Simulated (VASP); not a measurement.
Calculation: PBEsol GGA, VASP's PBE PAW potentials (set 64) (plane waves; VASP).

Input for VASP

File KPOINTS:
```
Automatic mesh
0
Gamma
  7 7 5
0 0 0
```

INCAR:
```
SYSTEM = HgTe
PREC = Accurate; ENCUT = 500; LREAL = .False.
LASPH = .True.
EDIFF = 1E-6; NELM = 100; ALGO = Normal
LMAXMIX = 6
ISMEAR = 1; SIGMA = 0.1
GGA = PS
IBRION = 2; NSW = 30; ISIF = 3
EDIFFG = -0.01
LWAVE = .False.; LCHARG = .False.
LATTICE_CONSTRAINTS = .FALSE. .FALSE. .TRUE.
```

POSCAR:
```
HgTe
1
    4.6102848921     0.0000000000     0.0000000000
    0.0000000000     4.6102848921     0.0000000000
    0.0000000000     0.0000000000     6.5020173588
Hg Te
2 2
Direct
  1.0000000000   1.0000000000   1.0000000000
  0.5000000000   0.5000000000   0.5000000000
  0.5000000000   0.0000000000   0.2500000000
  0.0000000000   0.5000000000   0.7500000000
```

POTCAR, in this order: Hg Te (PBE.64 set). Program: vasp_std.

Output

File OUTCAR:
```
 ion  position               nearest neighbor table
   1  0.000  0.000  0.000-   3 2.82   4 2.82   4 2.82   3 2.82
   2  0.500  0.500  0.500-   3 2.82   4 2.82   3 2.82   4 2.82
   3  0.500  0.000  0.250-   1 2.82   2 2.82   2 2.82   1 2.82
   4  0.000  0.500  0.750-   1 2.82   2 2.82   1 2.82   2 2.82
  LATTYP: Found a simple tetragonal cell.
 ALAT       =     4.6102848921
 C/A-ratio  =     1.4103287565
 Subroutine PRICEL returns following result:
  LATTYP: Found a body centered tetragonal cell.
 ALAT       =     4.6102848921
 C/A-ratio  =     1.4103287565
 Subroutine GETGRP returns: Found  8 space group operations
The static configuration has the point symmetry D_2d.
The dynamic configuration has the point symmetry D_2d.
 Subroutine INISYM returns: Found  8 space group operations
 Subroutine IBZKPT returns following result:
 Found     30 irreducible k-points:

 Following reciprocal coordinates:
            Coordinates               Weight
  0.000000  0.000000  0.000000      1.000000
  0.142857  0.000000  0.000000      4.000000
  0.285714  0.000000  0.000000      4.000000
  0.428571  0.000000  0.000000      4.000000
  0.142857  0.142857  0.000000      4.000000
  0.285714  0.142857  0.000000      8.000000
  0.428571  0.142857  0.000000      8.000000
  0.285714  0.285714  0.000000      4.000000
  0.428571  0.285714  0.000000      8.000000
  0.428571  0.428571  0.000000      4.000000
  0.000000  0.000000  0.200000      2.000000
  0.142857  0.000000  0.200000      8.000000
  0.285714  0.000000  0.200000      8.000000
  0.428571  0.000000  0.200000      8.000000
  0.142857  0.142857  0.200000      8.000000
  0.285714  0.142857  0.200000     16.000000
  0.428571  0.142857  0.200000     16.000000
  0.285714  0.285714  0.200000      8.000000
  0.428571  0.285714  0.200000     16.000000
  0.428571  0.428571  0.200000      8.000000
  0.000000  0.000000  0.400000      2.000000
  0.142857  0.000000  0.400000      8.000000
  0.285714  0.000000  0.400000      8.000000
  0.428571  0.000000  0.400000      8.000000
  0.142857  0.142857  0.400000      8.000000
  0.285714  0.142857  0.400000     16.000000
  0.428571  0.142857  0.400000     16.000000
  0.285714  0.285714  0.400000      8.000000
  0.428571  0.285714  0.400000     16.000000
  0.428571  0.428571  0.400000      8.000000
   k-points           NKPTS =     30   k-points in BZ     NKDIM =     30   number of bands    NBANDS=     22
   number of dos      NEDOS =    301   number of ions     NIONS =      4
   total plane-waves  NPLWV =  62208
   dimension x,y,z NGX =    36 NGY =   36 NGZ =   48
   dimension x,y,z NGXF=    72 NGYF=   72 NGZF=   96
   ions per type =               2   2
   PREC   = accura    normal or accurate (medium, high low for compatibility)
   ISTART =      0    job   : 0-new  1-cont  2-samecut
   ICHARG =      2    charge: 1-file 2-atom 10-const
   ISPIN  =      1    spin polarized calculation?
   LNONCOLLINEAR =      F non collinear calculations
   LSORBIT =      F    spin-orbit coupling
   INIWAV =      1    electr: 0-lowe 1-rand  2-diag
   ENCUT  =  500.0 eV  36.75 Ry    6.06 a.u.   8.41  8.41 11.85*2*pi/ulx,y,z
   NELM   =    100;   NELMIN=  2; NELMDL= -5     # of ELM steps
   EDIFF  = 0.1E-05   stopping-criterion for ELM
   LREAL  =      F    real-space projection
   NLSPLINE    = F    spline interpolate recip. space projectors
   LMAXMIX     =    6 max onsite mixed and CHGCAR
   VOSKOWN=      0    Vosko Wilk Nusair interpolation
   EDIFFG = -.1E-01   stopping-criterion for IOM
   NSW    =     30    number of steps for IOM
   NBLOCK =      1;   KBLOCK =     30    inner block; outer block
   IBRION =      2    ionic relax: 0-MD 1-quasi-New 2-CG
...
```

File OSZICAR:
```
       N       E                     dE             d eps       ncg     rms          rms(c)
DAV:   1     0.230831287380E+03    0.23083E+03   -0.15647E+04  1320   0.138E+03
DAV:   2     0.369745208073E+01   -0.22713E+03   -0.22157E+03  1452   0.311E+02
DAV:   3    -0.903410773392E+01   -0.12732E+02   -0.12530E+02  1578   0.723E+01
DAV:   4    -0.921313243531E+01   -0.17902E+00   -0.17894E+00  1630   0.790E+00
DAV:   5    -0.921490304700E+01   -0.17706E-02   -0.17705E-02  1598   0.823E-01    0.106E+01
DAV:   6    -0.876875488071E+01    0.44615E+00   -0.12418E+00  1392   0.130E+01    0.825E+00
DAV:   7    -0.875801683557E+01    0.10738E-01   -0.39968E-01  1404   0.377E+00    0.292E+00
DAV:   8    -0.875162774748E+01    0.63891E-02   -0.49687E-02  1386   0.238E+00    0.891E-01
DAV:   9    -0.875156510162E+01    0.62646E-04   -0.44361E-03  1476   0.711E-01    0.285E-01
DAV:  10    -0.875146598975E+01    0.99112E-04   -0.53061E-04  1480   0.228E-01    0.529E-02
DAV:  11    -0.875147787135E+01   -0.11882E-04   -0.23731E-04  1416   0.133E-01    0.523E-02
DAV:  12    -0.875147302841E+01    0.48429E-05   -0.20360E-05  1440   0.442E-02    0.395E-02
DAV:  13    -0.875147079476E+01    0.22337E-05   -0.18073E-05  1428   0.307E-02    0.220E-02
DAV:  14    -0.875147120355E+01   -0.40879E-06   -0.21152E-06  1130   0.101E-02
   1 F= -.87514712E+01 E0= -.87514190E+01  d E =-.875147E+01
```

**OUTCAR**
```
------------------------ aborting loop because EDIFF is reached ----------------------------------------
  FORCE on cell =-STRESS in cart. coord.  units (eV):
  Direction    XX          YY          ZZ          XY          YZ          ZX
  --------------------------------------------------------------------------------------
  Total        0.0243535      0.0243535      0.0285728      0.0000000      0.0000000     -0.0000000
  in kB        0.2823375      0.2823375      0.3312534      0.0000000      0.0000000     -0.0000000
  external PRESSURE =       0.2986428 kB  Pullay stress =       0.0000000 kB
  volume of cell :      138.20
      direct lattice vectors                 reciprocal lattice vectors
     4.610284892  0.000000000  0.000000000     0.216906335  0.000000000  0.000000000
     0.000000000  4.610284892  0.000000000     0.000000000  0.216906335  0.000000000
     0.000000000  0.000000000  6.502017359     0.000000000  0.000000000  0.153798421
 POSITION                                       TOTAL-FORCE (eV/Angst)
 -----------------------------------------------------------------------------------
      0.00000      0.00000      0.00000        -0.000000      0.000000      0.000000
      2.30514      2.30514      3.25101         0.000000     -0.000000     -0.000000
      2.30514      0.00000      1.62550        -0.000000     -0.000000      0.000000
      0.00000      2.30514      4.87651        -0.000000     -0.000000      0.000000
 -----------------------------------------------------------------------------------
    total drift:                                0.000000      0.000000      0.000000
  FREE ENERGIE OF THE ION-ELECTRON SYSTEM (eV)
  ---------------------------------------------------
  free  energy   TOTEN  =        -8.7514712036 eV

  energy  without entropy=       -8.7513145587  energy(sigma->0) =       -8.75141899

 reached required accuracy - stopping structural energy minimisation
```
(Selected blocks of OUTCAR.)

**OUTCAR**
```
 val. band max:        2.7165501721   @ k =   0.0000   0.0000   0.0000

 cond. band min:       3.3670773107   @ k =   0.1429   0.0000   0.0000


 Fermi energy:         2.7279784114

 k-point     1 :       0.0000    0.0000    0.0000
  band No.  band energies     occupation
      1      -9.1483      2.00000
      2      -8.4055      2.00000
      3      -4.5015      2.00000
      4      -4.5015      2.00000
      5      -4.5013      2.00000
      6      -4.3280      2.00000
      7      -4.1758      2.00000
      8      -4.1758      2.00000
      9      -3.9943      2.00000
     10      -3.9925      2.00000
     11      -3.9338      2.00000
     12      -3.5673      2.00000
     13      -2.6246      2.00000
     14       0.5073      2.00000
     15       0.5073      2.00000
     16       1.8519      2.00000
     17       2.7085      1.32296
     18       2.7085      1.32296
     19       2.7166      1.19203
     20       4.5488     -0.00000
     21       5.1440      0.00000
     22       6.9328      0.00000

 k-point     2 :       0.1429    0.0000    0.0000
  band No.  band energies     occupation
      1      -9.0833      2.00000
      2      -8.4079      2.00000
      3      -4.4866      2.00000
      4      -4.4824      2.00000
      5      -4.4754      2.00000
      6      -4.3154      2.00000
      7      -4.1946      2.00000
      8      -4.1588      2.00000
      9      -4.0002      2.00000
     10      -3.9905      2.00000
     11      -3.9469      2.00000
     12      -3.5135      2.00000
     13      -2.6520      2.00000
     14       0.1806      2.00000
     15       0.6351      2.00000
     16       0.9393      2.00000
     17       2.3882      2.00002
     18       2.6327      2.03902
     19       3.3671     -0.00000
     20       4.7595      0.00000
     21       5.7079      0.00000
     22       6.7039      0.00000

 k-point     3 :       0.2857    0.0000    0.0000
  band No.  band energies     occupation
      1      -8.9121      2.00000
...
```

Unless said otherwise, spin-orbit coupling is left out, though it shifts the bands of the heavy elements here.

The compound is HgTe in the zinc blende structure. This is a bulk cell without surfaces that stands for a film held at zero in-plane strain. It is slightly tetragonal: its c/a is 1.4103, where cubic zinc blende would have √2 in this setting. Unstrained zinc blende is cubic, so this small distortion, and the small splitting of the top three occupied levels at Γ, are numerical, most likely from a k-mesh that doesn't treat the three cubic axes alike. The four-atom cell is twice the primitive one, so the levels listed at Γ also include states folded in from the X point of the zinc blende zone. Three bands are partly filled at Γ, so this run has no gap, and the distance between the printed "val. band max" and "cond. band min" isn't one.
